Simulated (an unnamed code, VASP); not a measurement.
# Cross-check of InP (InP (110), 5 units) between VASP and the unnamed code, part 2 of 2

Wanted: the spread between two codes on one cell, functional and k mesh. The cell is taken from a series of runs on this material, whose earlier steps may have relaxed, scaled, displaced or heated it; both programs get it as it stands.

VASP 6.6.1 and the unnamed code.

So far: The structure; VASP: single point, PBEsol, pair 1; the unnamed code: single point, PBEsol, pair 1; Side by side.

## (5) the unnamed code: single point, PBEsol, pair 2

Level of this step: the unnamed code beside VASP: Kohn-Sham DFT, plane waves, PBEsol (unnamed code).

A single point takes one fixed geometry, so differences don't come from the geometry; what else differs is listed under the comparison. This pair takes another cell of the material, with 16 atoms against 10 for the pair before.

The cell is taken from a series of runs on this material, whose earlier steps may have relaxed, scaled, displaced or heated it; both programs get it as it stands.

input.yaml reads:

```yaml
crystal:
  lattice:
    - [4.15071681, 0.0, 0.0]
    - [0.0, 5.87, 0.0]
    - [0.0, 0.0, 32.5275088195]
  atoms:
    - { symbol: In, position: [0.5, 0.5580099136, 0.2901515724] }
    - { symbol: P, position: [0.0, 0.7672958047, 0.2688624835] }
    - { symbol: In, position: [0.0, -0.0148052639, 0.3370047676] }
    - { symbol: P, position: [0.5, 0.235630262, 0.3410429637] }
    - { symbol: In, position: [0.5, 0.4884037385, 0.4053340621] }
    - { symbol: P, position: [0.0, 0.7406917525, 0.402825752] }
    - { symbol: In, position: [0.0, -0.0128674357, 0.4670689353] }
    - { symbol: P, position: [0.5, 0.2376411376, 0.4688076213] }
    - { symbol: In, position: [0.5, 0.4871325514, 0.532931069] }
    - { symbol: P, position: [0.0, 0.7376411387, 0.5311923766] }
    - { symbol: In, position: [0.0, -0.0115962193, 0.5946659394] }
    - { symbol: P, position: [0.5, 0.2406917676, 0.5971742466] }
    - { symbol: In, position: [0.5, 0.4851947435, 0.6629952377] }
    - { symbol: P, position: [0.0, 0.7356302781, 0.6589570302] }
    - { symbol: In, position: [0.0, 0.0580099856, 0.7098484221] }
    - { symbol: P, position: [0.5, 0.2672958452, 0.7311375205] }
kpoints:
  mp_grid: { grid: [8, 6, 1] }
hamiltonian:
  xc: pbesol
scf:
  occupations: { method: fermi_dirac, width: 0.03 }
  convergence: { dr2_threshold: 1.0e-09 }
efield:
  axis: 3
  dipole_correction: true
  ramp_position: 0.97
  ramp_width: 0.06
output:
  eigenvalues: true
  write_potential: true
  write_density: true
  volumetric_format: npy
  elf: true
```

The run is started by

```bash
$ dft run input.yaml --threads 4 --pin off --max-ram 12288MiB --backend cpu --events-out ev --progress --plain --runs-dir out
```

Numbers of over 12 decimals in the logs are rounded to 6 here.

Output:

```text
[...]
Crystal: 16 atoms, lattice volume = 792.523 Å³
Basis set: ecut = 420 eV, 15383 PW (Γ)
Bands: 88, of which v1, the nominal top of the filled ones, is band 72 counted from 1 (71 counted from 0)
Symmetry: 2 space group operations
k-points: 20 of 48 (time reversal used)
[...]
k-point 0: bands = [... 68 lower, 0.7021, 0.7577, 0.8511, 0.9539, 1.9195, 2.5325, 2.7024, 2.9211, ... 12 higher]
  k-point 1: bands = [... 68 lower, 0.5666, 0.6750, 0.7125, 0.7211, 2.4929, 2.5902, 2.7153, 2.8550, ... 12 higher]
  k-point 2: bands = [... 68 lower, 0.2619, 0.2735, 0.3794, 0.4315, 2.5619, 2.5717, 2.8744, 2.8777, ... 12 higher]
  k-point 19: bands = [... 68 lower, -0.0883, -0.0883, 0.2275, 0.2275, 2.4002, 2.4002, 3.2965, 3.2965, ... 12 higher]
[key lines of the parts left out:]
SCF converged after 13 iterations
Free energy (F): -50124.829331 eV
Fermi energy:    1.437229 eV
Dipole field:    D = 0.000001 V/Å  (p = 0.000003 e·Å, saw-weighted, corrected)
Work function:   Φ+ = 4.6947 eV   Φ− = 4.6947 eV
```

It took 73 s on 4 threads of Arm Neoverse V1, shared host; peak memory 2.5 GiB.

## (6) VASP: single point, PBEsol, pair 2

The same cell, functional, mesh and smearing now go to VASP, with its own data sets.

INCAR reads:

```
SYSTEM = InP
PREC = Accurate
ENCUT = 400
EDIFF = 1E-06
NELM = 120
ISMEAR = -1
SIGMA = 0.03
LREAL = .FALSE.
ALGO = Normal
GGA = PS
NBANDS = 89
LORBIT = 11
LWAVE = .FALSE.
LCHARG = .FALSE.
ISIF = 2
LDIPOL = .TRUE.
IDIPOL = 3
DIPOL = 0.5 0.5 0.5
LVHAR = .TRUE.
LASPH = .TRUE.
GGA_COMPAT = .FALSE.
EFERMI = MIDGAP
NELMDL = -8
KPAR = 4
```

POSCAR reads:

```
InP
1.0
    4.1507168100      0.0000000000      0.0000000000
    0.0000000000      5.8700000000      0.0000000000
    0.0000000000      0.0000000000     32.5275088195
In P
8 8
Direct
    0.5000000000      0.5580099496      0.2901515724
    0.0000000000      0.9851947398      0.3370047622
    0.5000000000      0.4884037596      0.4053340586
    0.0000000000      0.9871325578      0.4670689304
    0.5000000000      0.4871325578      0.5329310641
    0.0000000000      0.9884037596      0.5946659359
    0.5000000000      0.4851947398      0.6629952323
    0.0000000000      0.0580099496      0.7098484221
    0.0000000000      0.7672958250      0.2688624788
    0.5000000000      0.2356302700      0.3410429640
    0.0000000000      0.7406917600      0.4028257500
    0.5000000000      0.2376411381      0.4688076196
    0.0000000000      0.7376411382      0.5311923749
    0.5000000000      0.2406917601      0.5971742445
    0.0000000000      0.7356302700      0.6589570305
    0.5000000000      0.2672958250      0.7311375158
```

KPOINTS reads:

```
Automatic mesh
0
Gamma
8 6 1
0 0 0
```

PAW data sets: In_d and P (PBE family, release 64).

The run is started by

```bash
$ mpirun -np 4 vasp_std
```

Output:

```text
[banner, memory and clock lines left out]
running    4 mpi-ranks, on    1 nodes
[...]
[... a notice as in an earlier step ...]

 LDA part: xc-table for (Slater+PW92), standard interpolation
 POSCAR, INCAR and KPOINTS ok, starting setup
[...]
entering main loop
       N       E                     dE             d eps       ncg     rms          rms(c)
DAV:   1     0.124275172982E+04    0.12428E+04   -0.54548E+04  3736   0.127E+03
DAV:   2     0.902409228808E+02   -0.11525E+04   -0.11139E+04  3900   0.359E+02
DAV:   3    -0.652214050777E+02   -0.15546E+03   -0.15313E+03  4267   0.177E+02
DAV:   4    -0.743302421731E+02   -0.91088E+01   -0.90599E+01  4288   0.435E+01
[...]
DAV:  28    -0.711752742431E+02   -0.18064E-05   -0.51802E-08  2330   0.117E-03    0.523E-04
DAV:  29    -0.711752756587E+02   -0.14156E-05   -0.48473E-08  2363   0.111E-03    0.299E-04
DAV:  30    -0.711752762826E+02   -0.62391E-06   -0.17387E-08  2198   0.655E-04
   1 F= -.71175276E+02 E0= -.71175276E+02  d E =-.441792E-08
```

From OUTCAR (step 6):

```text
  Total       -1.4963191     -0.5466350     -0.0821823      0.0000000      0.0000000      0.0000000
  in kB       -3.0249820     -1.1050859     -0.1661411      0.0000000      0.0000000      0.0000000
  external PRESSURE =      -1.4320697 kB  Pullay stress =       0.0000000 kB

 POSITION                                       TOTAL-FORCE (eV/Angst)
 -----------------------------------------------------------------------------------
      2.07536      3.27552      9.43791         0.000000      0.005504     -0.002904
      0.00000      5.78309     10.96193         0.000000     -0.005414     -0.004466
      2.07536      2.86693     13.18451         0.000000      0.001381     -0.000830
      0.00000      5.79447     15.19259         0.000000     -0.000480      0.000406
      2.07536      2.85947     17.33492         0.000000     -0.000480     -0.000406
      0.00000      5.80193     19.34300         0.000000      0.001381      0.000830
      2.07536      2.84809     21.56558         0.000000     -0.005414      0.004466
      0.00000      0.34052     23.08960         0.000000      0.005504      0.002904
      0.00000      4.50403      8.74543         0.000000     -0.004754      0.001393
      2.07536      1.38315     11.09328         0.000000      0.002538     -0.000573
      0.00000      4.34786     13.10292         0.000000      0.000964      0.001575
      2.07536      1.39495     15.24914         0.000000      0.000261     -0.000426
      0.00000      4.32995     17.27836         0.000000      0.000261      0.000426
      2.07536      1.41286     19.42459         0.000000      0.000964     -0.001575
      0.00000      4.31815     21.43423         0.000000      0.002538      0.000573
      2.07536      1.56903     23.78208         0.000000     -0.004754     -0.001393
 -----------------------------------------------------------------------------------
    total drift:                                0.000000     -0.003113      0.000947

  FREE ENERGIE OF THE ION-ELECTRON SYSTEM (eV)
  ---------------------------------------------------
  free  energy   TOTEN  =       -71.1752762826 eV

  energy  without entropy=      -71.1752762782  energy(sigma->0) =      -71.17527628

[... 3 further parts left out ...]
[key lines of the parts left out:]
E-fermi :   0.5261
```

## (7) Comparison

The two programs side by side:

```tsv
quantity	unnamed code	VASP	difference
gap on the k mesh (eV)	0.966	0.967	-0.001
```

A gap on the mesh is an upper bound, since the band edges may lie between its points. Where the cell holds vacuum, a pressure given here is an average over it and none of the material.

## (8) What came out

- difference in gap on the k mesh (single point, PBEsol, pair 1): 0.0031 eV
- difference in gap on the k mesh (single point, PBEsol, pair 2): -0.0010 eV

What this shows: The difference in gap on the k mesh is 0.0031 eV (single point, PBEsol, pair 1), within the 0.08 eV picked in this series as the mark of a large difference. VASP runs on this material, other cells and data sets included, that failed, so that no pair exists: relaxation of the atoms, PBEsol (timeout). Such differences can come from data sets, numerical settings and the points named under the comparisons, not from the functional's error against experiment.

[Lines on the potential files, build, host, timing and source positions are cut from VASP's logs without a mark.]

[Logs are printed without paths, hosts, clocks, repeated set-up lines and the standing remarks that a program may print on its own settings, such as how far it seeks lower states.]

[Hosts, paths, dates, database ids (printed as entryN), source tags and the programs' standing remarks are cut or masked in the printed files.]

[VASP runs that did not converge can be left out without a line of their own.]
